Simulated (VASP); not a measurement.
Here is the system:

```
PbO
1.0
    4.15966     0.00000     0.00000
    0.00000     4.15966     0.00000
    0.00000     0.00000     6.65411
Pb O
2 2
Direct
  0.50000   0.00000   0.81967
  0.00000   0.50000   0.18033
  0.50000   0.50000   0.00000
  0.00000   0.00000   0.00000
```

Method: RPBE GGA, VASP's PBE PAW potentials (set 64) (plane waves; VASP). Numerical set-up: 520 eV cut-off, 6×6×4 Γ-centred mesh, Gaussian smearing of 0.050 eV, potentials Pb_d O.

Without a dispersion term in the relaxation, distances and binding between the weakly bound layers, chains or molecules are unreliable, and so is what depends on them.

Question: The ions and cell shape at fixed volume are relaxed. Predict the relaxed structure.

Answer: 
```
PbO
1.0
    4.11281     0.00000     0.00000
    0.00000     4.11281     0.00000
    0.00000     0.00000     6.80659
Pb O
2 2
Cartesian
  2.05640   0.00000   5.61514
  4.11281   2.05640   1.19145
  2.05640   2.05640   0.00000
  0.00000   0.00000   0.00000
```
Space group P4/nmm (129), at a tolerance of 0.03 Å.

Question: How much energy does the relaxation gain?

Answer: The energy (σ→0) changes by -4.1 meV/atom, in 5 ionic steps.

```json
[
 {"step": "1", "E(σ→0) (eV)": "-20.1783", "max force (eV/Å)": "0.355", "pressure (GPa)": "-1.39", "volume (Å³)": "115.13"},
 {"step": "2", "E(σ→0) (eV)": "-20.1878", "max force (eV/Å)": "0.147", "pressure (GPa)": "-0.80", "volume (Å³)": "115.13"},
 {"step": "3", "E(σ→0) (eV)": "-20.1903", "max force (eV/Å)": "0.027", "pressure (GPa)": "-0.30", "volume (Å³)": "115.13"},
 {"step": "4", "E(σ→0) (eV)": "-20.1923", "max force (eV/Å)": "0.021", "pressure (GPa)": "-0.21", "volume (Å³)": "115.13"},
 {"step": "5", "E(σ→0) (eV)": "-20.1945", "max force (eV/Å)": "0.004", "pressure (GPa)": "0.03", "volume (Å³)": "115.13"}
]
```

The compound is PbO in the litharge structure. This cell is one point of a volume scan, at 1.03 of the reference volume. Symmetry was kept, so distortions that lower it aren't found.
